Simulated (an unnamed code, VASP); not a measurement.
# GaF in VASP and in the unnamed code

File INCAR:

```
PREC = Accurate
ENCUT = 600
EDIFF = 1E-6
ISMEAR = -1
SIGMA = 0.05
LREAL = F
LASPH = T
NELM = 100
ALGO = Fast
ISIF = 3
LWAVE = F
LCHARG = F
GGA = PE
IBRION = 2
NSW = 60
EDIFFG = -0.01
```

The input KPOINTS:

```
Automatic mesh
0
Gamma
  9 9 9
```

File POSCAR:

```
GaF
1.0
    0.0000000000      2.5769602800      2.5769602800
    2.5769602800      0.0000000000      2.5769602800
    2.5769602800      2.5769602800      0.0000000000
Ga F
1 1
Direct
    0.2500000000      0.2500000000      0.2500000000
    0.0000000000      0.0000000000      0.0000000000
```

input.yaml

```yaml
crystal:
  lattice:
    - [0.0, 2.57696028, 2.57696028]
    - [2.57696028, 0.0, 2.57696028]
    - [2.57696028, 2.57696028, 0.0]
  atoms:
    - { symbol: Ga, position: [0.25, 0.25, 0.25] }
    - { symbol: F, position: [0.0, 0.0, 0.0] }
hamiltonian:
  xc: pbe
  pseudopotentials: { kind: paw }
kpoints:
  mp_grid: { grid: [9, 9, 9] }
scf:
  occupations: { method: fermi_dirac, width: 0.05 }
output:
  forces: true
  stress: true
  eigenvalues: true
  write_density: true
  write_potential: true
  elf: true
  volumetric_format: npy
relax:
  f_tol: 0.01
  max_steps: 40
  cell: { stress_tol: 0.05 }
```

The cell was built by a generator and needn't be a form met in nature.

Alike in both runs: task relaxation of cell and atoms; functional PBE; k mesh 9 × 9 × 9; occupations fermi-dirac, width 0.05 eV; no spin polarisation.

|  | VASP | unnamed code |
| --- | --- | --- |
| version | VASP 6.6.1 | unnamed code |
| potentials or method | VASP PAW PBE potentials, release 64 (Ga_d, F) | unnamed-code PAW |
| plane-wave cutoff (eV) | 600 | 420 |
| valence electrons in the cell | 20 | 20 |

VASP gave:

```
gap on the k mesh at the Fermi level, each at its own relaxed structure (eV) : 2.38
relaxed volume (Å³/atom)                                                     : 22.79
relaxed cell length with the largest relative difference (Å)                 : 4.010
energy change over the relaxation (meV/atom)                                 : -205
```

What did the unnamed code give for the same quantities?

gap on the k mesh at the Fermi level, each at its own relaxed structure (eV): 2.42; relaxed volume (Å³/atom): 23.05; relaxed cell length with the largest relative difference (Å): 4.024; energy change over the relaxation (meV/atom): -208.

Caveats: the volume moved by over 15 %; an odd mesh through Γ misses points on the zone boundary, where band edges often lie (VASP); odd divisions of the mesh miss points on the zone boundary, where band edges often lie, so the gap on the mesh can be too wide (unnamed code); the plane-wave basis is chosen anew once the cell has moved, so the energies of steps on either side of that aren't comparable (unnamed code).

How long it took:

|  | VASP | unnamed code |
| --- | --- | --- |
| wall time | not given | 12 s |
| run on | 1 core | 2 threads |
| processor | Intel Xeon 6975P-C (Granite Rapids) | Arm Neoverse V2 |
| launch command | `mpirun -np 1 vasp_std > vasp.out` | `dft run input.yaml --threads 2 --pin off --max-ram 5632MiB --backend cpu --events-out ev --progress --plain --runs-dir out` |

Each run was timed once on a host shared with other jobs, which can slow it. The unnamed code's time covers its whole relaxation, of 11 steps. The unnamed code was a development build.
